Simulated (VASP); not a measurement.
Method: PBE GGA, VASP's PBE PAW potentials (set 64) (plane waves; VASP).

A VASP calculation is set up with these files.

**INCAR**
```
! general
SYSTEM   =  InN
PREC     =  Accurate
ENCUT    =  520
LREAL    =  .FALSE.
LASPH    =  .TRUE.
ICHARG   =  11

! electronic loop
EDIFF    =  1E-7
NELM     =  100
ALGO     =  Normal
LMAXMIX  =  4

! smearing
ISMEAR   =  0
SIGMA    =  0.05

! functional
GGA      =  PE

! output
LWAVE    =  .FALSE.
LCHARG   =  .FALSE.
LORBIT   =  11
```

POSCAR:
```
InN
1
    1.7930213371    -3.1056041283     0.0000000000
    1.7930213371     3.1056041283     0.0000000000
    0.0000000000     0.0000000000     5.7833968605
In N
2 2
Direct
  0.6666670000   0.3333330000   0.4998532939
  0.3333330000   0.6666670000   0.9998532939
  0.6666670000   0.3333330000   0.8791467061
  0.3333330000   0.6666670000   0.3791467061
```

KPOINTS:
```
k-points along high-symmetry lines
10
Line-mode
Reciprocal
  0.000000   0.000000   0.000000 ! GAMMA
 -0.000000   0.500000   0.000000 ! M

 -0.000000   0.500000   0.000000 ! M
 -0.333333   0.666667   0.000000 ! K

 -0.333333   0.666667   0.000000 ! K
  0.000000   0.000000   0.000000 ! GAMMA

  0.000000   0.000000   0.000000 ! GAMMA
  0.000000   0.000000   0.500000 ! A

  0.000000   0.000000   0.500000 ! A
 -0.000000   0.500000   0.500000 ! L

 -0.000000   0.500000   0.500000 ! L
 -0.333333   0.666667   0.500000 ! H

 -0.333333   0.666667   0.500000 ! H
  0.000000   0.000000   0.500000 ! A

 -0.000000   0.500000   0.500000 ! L
 -0.000000   0.500000   0.000000 ! M

 -0.333333   0.666667   0.500000 ! H
 -0.333333   0.666667   0.000000 ! K
```

POTCAR, in this order: In_d N (PBE.64 set). Program: vasp_std. Read from the step before: CHGCAR.

**Question.** What will the output report for the number of irreducible k-points (NKPTS), number of bands (NBANDS), largest plane-wave count, number of space-group operations, FFT grid (NGX, NGY, NGZ)?

**Answer.** 
| Item | Value |
|---|---|
| number of irreducible k-points (NKPTS) | 90 |
| number of bands (NBANDS) | 22 |
| largest plane-wave count | 1762 |
| number of space-group operations | 12 |
| FFT grid (NGX, NGY, NGZ) | 28 × 28 × 48 |

The compound is InN in the wurtzite structure. It was relaxed first.
